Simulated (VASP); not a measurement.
Input:

```yaml
crystal:
  lattice:
    - [4.23008, 0.00000, 0.00000]
    - [-2.11504, 3.66336, 0.00000]
    - [0.00000, 0.00000, 22.88500]
  atoms:
    - { symbol: Cd, position: [0.00000, 0.00000, 0.46237] }
    - { symbol: Cd, position: [0.00000, 0.00000, 0.78152] }
    - { symbol: I, position: [0.33333, 0.66667, 0.21848] }
    - { symbol: I, position: [0.66667, 0.33333, 0.38712] }
    - { symbol: I, position: [0.33333, 0.66667, 0.53762] }
    - { symbol: I, position: [0.66667, 0.33333, 0.70627] }
```

Calculation: PBE GGA, VASP's PBE PAW potentials (set 64) (plane waves; VASP). Settings: 300 eV cut-off, 7×7×1 Γ-centred mesh, Gaussian smearing of 0.27 eV, potentials Cd I.

At this cut-off the stress carries a Pulay error, which pulls relaxed volumes low. The cell holds a wide vacuum, so values per volume refer to the whole cell.

### Question
Which forces act on the atoms, in eV/Å?

### Answer

```tsv
atom	Fx	Fy	Fz
Cd1	0.000	0.000	-0.237
Cd2	0.000	0.000	0.041
I3	0.000	0.000	-0.017
I4	0.000	0.000	-0.093
I5	0.000	0.000	0.331
I6	0.000	0.000	-0.025
```

### Question
Give the stress tensor in GPa (positive for a compressed cell).

### Answer

```
0.40  0.00  0.00
0.00  0.40  0.00
0.00  0.00  0.37
```
The pressure is its mean diagonal, 0.39 GPa.

The cell is a sheet with vacuum, built from a database entry that may be metastable or hypothetical.
